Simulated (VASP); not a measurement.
# CdTe (F-43m) under uniaxial stress along [001]

Wanted: the response of CdTe to uniaxial stress along [001], as a table, with a fit that predicts a row left out.

Calculated with VASP 6.6.1; LDA; plane waves and PAW (Cd, Te), in the first sound run; inputs show where later runs differ.

Most raw output is cut from this account.

**1. The structure**

It takes space group F-43m (No. 216, cubic). Conventional cell: a = 6.481 Å, b = 6.481 Å, c = 6.481 Å, α = 90.00°, β = 90.00°, γ = 90.00°. Cd has 4 Te at 2.81 Å nearest. Nearest to Te lie 4 Cd at 2.81 Å. Farther neighbours and most contacts between anions are not listed.

Structure file:

```cif
data_structure
_symmetry_space_group_name_H-M 'F-43m'
_symmetry_Int_Tables_number 216
_cell_length_a 6.4810
_cell_length_b 6.4810
_cell_length_c 6.4810
_cell_angle_alpha 90.000
_cell_angle_beta 90.000
_cell_angle_gamma 90.000
_cell_volume 272.22
loop_
_atom_site_label
_atom_site_type_symbol
_atom_site_symmetry_multiplicity
_atom_site_Wyckoff_symbol
_atom_site_fract_x
_atom_site_fract_y
_atom_site_fract_z
_atom_site_occupancy
Cd1 Cd 4 a 0.00000 0.00000 0.00000 1
Te1 Te 4 d 0.25000 0.25000 0.75000 1
```

**2. Relax the crystal, LDA**

The series starts from the cell that this level prefers, so that zero strain is near zero stress.

This step took 2 runs in a row; the last is shown.

Level: LDA; plane waves and PAW (Cd, Te).

Contents of INCAR:

```
SYSTEM = CdTe
PREC = Accurate
ENCUT = 450
EDIFF = 1E-07
NELM = 120
ISMEAR = 0
SIGMA = 0.02
LREAL = .FALSE.
ALGO = Normal
GGA = CA
NBANDS = 15
LASPH = .TRUE.
LORBIT = 11
LWAVE = .FALSE.
LCHARG = .FALSE.
KPAR = 16
IBRION = 2
NSW = 40
ISIF = 3
EDIFFG = -0.005
POTIM = 0.4
```

Contents of POSCAR:

```
CdTe
1.0
    0.0000000000      3.2089821091      3.2089821091
    3.2089821091      0.0000000000      3.2089821091
    3.2089821091      3.2089821091      0.0000000000
Cd Te
1 1
Direct
    0.0000000000      0.0000000000      0.0000000000
    0.2500000000      0.2500000000      0.2500000000
```

Contents of KPOINTS:

```
Automatic mesh
0
Gamma
8 8 8
0 0 0
```

The projector-augmented-wave data sets are Cd and Te (LDA family, release 64).

On the command line:

```sh
$ mpirun -np 16 vasp_std
```

It took 3.4 s on 16 MPI ranks of Intel Xeon 6975P-C (Granite Rapids), shared host; peak memory 3 GiB.

Numbers from this step:

| Property | Result |
| --- | --- |
| energy(sigma→0) of the program | -6.0506 eV |
| stress, compression positive | xx, yy, zz 0.01, 0.01, 0.01 GPa |
| volume | 66.032 Å³ |
| ionic steps | 2 |

**3. Strain across the axis, LDA**

One member in full: the axis is strained by 2 %, and the two directions across it are strained alike until their mean stress is under 0.012 GPa or five steps are spent.

This step took 3 runs, each at a new trial strain with the atoms of the one before; the last is shown.

Level: LDA; plane waves and PAW (Cd, Te); cell typed or built by script.

Changes to INCAR since step 2:

```diff
@@ -15,7 +15,7 @@
 LCHARG = .FALSE.
-KPAR = 16
-IBRION = 2
-NSW = 40
-ISIF = 3
-EDIFFG = -0.005
-POTIM = 0.4
+KPAR = 4
+IBRION = 1
+NSW = 25
+ISIF = 2
+EDIFFG = -0.004
+POTIM = 0.3
```

Contents of POSCAR:

```
CdTe
1.0
    0.0000000000      3.1824096550      3.2722204770
    3.1824096550      0.0000000000      3.2722204770
    3.1824096550      3.1824096550      0.0000000000
Cd Te
1 1
Direct
    0.0000000000      0.0000000000      0.0000000000
    0.2500000000      0.2500000000      0.2500000000
```

KPOINTS is that of step 2.

On the command line:

```sh
$ mpirun -np 4 vasp_std
```

Run time: 5.4 s. Hardware: 4 MPI ranks; peak memory 0.71 GiB; 20 s of CPU time.

Numbers from this step:

| Item | Value |
| --- | --- |
| energy(sigma→0) of the program | -6.0486 eV |
| stress, compression positive | xx, yy, zz 0.00, 0.00, -0.55 GPa |
| ionic steps | 1 |

**4. Band edges, HSE06**

Short lines in KPOINTS_OPT sample the zone centre along and across the axis, for masses, and the other valleys.

Level: HSE06; plane waves and PAW (Cd, Te); cell typed or built by script.

Contents of INCAR:

```
SYSTEM = CdTe
PREC = Accurate
ENCUT = 450
EDIFF = 1E-06
NELM = 100
ISMEAR = 0
SIGMA = 0.02
LREAL = .FALSE.
ALGO = Normal
LHFCALC = .TRUE.
AEXX = 0.25
GGA = PE
HFSCREEN = 0.2
LASPH = .TRUE.
NBANDS = 14
PRECFOCK = Fast
LWAVE = .FALSE.
LCHARG = .FALSE.
KPAR = 4
```

POSCAR is that of step 3.

Contents of KPOINTS:

```
Automatic mesh
0
Gamma
4 4 4
0 0 0
```

Contents of KPOINTS_OPT:

```
Line mode
6
Line-mode
Reciprocal
  0.00000000   0.00000000   0.00000000
  0.02603950   0.02603950   0.00000000

  0.00000000   0.00000000   0.00000000
 -0.00000000  -0.02532481  -0.02532481

  0.31000000   0.31000000   0.00000000
  0.50000000   0.50000000   0.00000000

  0.00000000   0.31000000   0.31000000
  0.00000000   0.50000000   0.50000000

  0.45000000   0.45000000   0.45000000
  0.50000000   0.50000000   0.50000000

  0.45000000   0.00000000   0.00000000
  0.50000000   0.00000000   0.00000000

  0.42500000   0.42500000   0.00000000
  0.42500000   0.45032481   0.02532481

  0.50000000   0.50000000   0.50000000
  0.48209265   0.51790735   0.50000000
```

On the command line:

```sh
$ mpirun -np 4 vasp_std
```

Elapsed: 2.5 min, on 4 MPI ranks; peak memory 1.2 GiB.

This run gave:

| Item | Value |
| --- | --- |
| energy(sigma→0) of the program | -5.9908 eV |

**5. The whole series**

Hybrid runs start from orbitals of a short LDA run, not shown.

Runs beyond LDA use the data sets made with LDA; this shifts their levels slightly, and their total energies have another zero.

The other members went through these steps as far as the tables show, with the same cutoff and, step by step, the same mesh; 42 runs are not shown. The session took 1.8 core hours (wall time by ranks) on a shared machine.

```
strain along the axis (%)  strain across the axis (%)  stress along the axis, tension positive (GPa)  energy above the unstrained row (meV/atom)  gap on the mesh, LDA (eV)
                   -2.000                       0.829                                         -0.486                                       1.121                      0.592
                   -1.500                       0.620                                         -0.371                                       0.650                      0.605
                   -1.000                       0.414                                         -0.252                                       0.315                      0.618
                   -0.500                       0.208                                         -0.128                                       0.090                      0.631
                        0                       0.000                                         -0.003                                       0.000                      0.644
                    0.500                      -0.199                                          0.131                                       0.049                      0.633
                    1.000                      -0.401                                          0.267                                       0.230                      0.621
                    1.500                      -0.601                                          0.404                                       0.542                      0.609
                    2.000                      -0.800                                          0.546                                       1.008                      0.597
```

Slopes at zero strain, from cubics through all rows: strain ratio -0.407, stress over strain 26 GPa.

Band edges at HSE06, counted from the valence-band top at Γ, with one row partly withheld:

```
strain along the axis (%)  gap (eV)  conduction band at Γ (eV)  Δ or X valley along z (eV)  Δ or X valley along x (eV)  L valley along [111] (eV)  L valley along [-111] (eV)  second valence level below the top (eV)  third valence level below the top (eV)
                   -2.000     1.627                      1.628                       3.078                       3.198                      2.614                       2.614                                    0.095                                   0.095
                   -1.500     1.641                      1.641                       3.116                       3.205                      2.631                       2.631                                    0.072                                   0.072
                   -1.000     1.654                      1.654                       3.155                       3.212                      2.648                       2.648                                    0.049                                   0.049
                   -0.500         ?                          ?                       3.191                       3.220                      2.664                       2.664                                    0.025                                   0.025
                        0     1.681                      1.681                       3.229                       3.229                      2.680                       2.680                                    0.000                                   0.000
                    0.500     1.669                      1.669                       3.242                       3.214                      2.671                       2.671                                    0.000                                   0.025
                    1.000     1.657                      1.657                       3.256                       3.198                      2.659                       2.659                                    0.000                                   0.051
                    1.500     1.644                      1.645                       3.269                       3.183                      2.647                       2.647                                    0.000                                   0.077
                    2.000     1.631                      1.632                       3.283                       3.167                      2.634                       2.634                                    0.000                                   0.104
```

Conduction masses, in electron masses:

```
strain along the axis (%)  conduction mass at Γ, along the axis  conduction mass at Γ, across it
                   -2.000                                 0.101                            0.102
                   -1.500                                 0.102                            0.102
                   -1.000                                 0.101                            0.102
                   -0.500                                 0.102                            0.102
                        0                                 0.102                            0.102
                    0.500                                 0.102                            0.101
                    1.000                                 0.101                            0.101
                    1.500                                 0.101                            0.101
                    2.000                                 0.101                            0.101
```

**6. A fit to the known rows**

The quantity to fit is the conduction level at Γ above the mean of the three top valence levels at HSE06: 1.691, 1.689, 1.687, 1.681, 1.678, 1.674, 1.670, 1.666 eV in the rows shown.

A least-squares parabola through the 8 rows shown, with e the strain in %: E = − 6.03e-4 e² − 0.006240 e + 1.681 (eV), r.m.s. residual 7.0e-5 eV.

For the withheld row, e = -0.5, the fit gives 1.6840 eV.

**7. The withheld row**

The calculation gives 1.6839 eV, so the prediction is 0.0001 eV too high.

**8. Summary of results**

```
Poisson ratio                                                                                           : 0.407
Young's modulus along the axis                                                                          : 26 GPa
gap of the unstrained cell, HSE06                                                                       : 1.68 eV
slope at zero strain of the conduction level at Γ above the mean of the three top valence levels, HSE06 : -6 meV per %
error of the predicted row                                                                              : 0.1 meV
valence shear potential |b|, HSE06                                                                      : 1.18 eV
```

As a check, the curvature of the energy gives 26 GPa for the same modulus (energy per volume = E/2 × strain²), 1 % from the slope of the stress. At HSE06 the lowest conduction valley is Γ throughout, and the gap runs between 1.63 and 1.68 eV. Without spin-orbit coupling the three valence levels split by 3|b| times the difference of the strains; the rows within 1 % give |b| = 1.18 eV. Hole masses are left out throughout, since the top bands are degenerate or cross in many series; of conduction masses, those of the Γ, L and (for Si and Ge under (001) strain) Δ valleys are kept where they change by under an eighth between rows. HSE06 ran on a coarser mesh than the semilocal levels. Spin-orbit coupling is left out at HSE06, so the valence splittings there lack it. Δ or X levels are the lowest on their line, refined by a parabola unless they lie at X; the gap is read from all points sampled and can differ from the lowest valley by some meV, or by tens of meV where strain moves the valence top off Γ. Temperature, zero-point motion and excitons are left out.

[Lines on the potential files, build, host, timing and source positions are cut from VASP's logs without a mark.]

[Logs are printed without paths, hosts, clocks, repeated set-up lines and the standing remarks that a program may print on its own settings, such as how far it seeks lower states.]

[Hosts, paths, dates, database ids (printed as entryN), source tags and the programs' standing remarks are cut or masked in the printed files.]

[In band tables of VASP the shares of atoms and orbitals are scaled to a sum of 1 inside the atoms' spheres.]
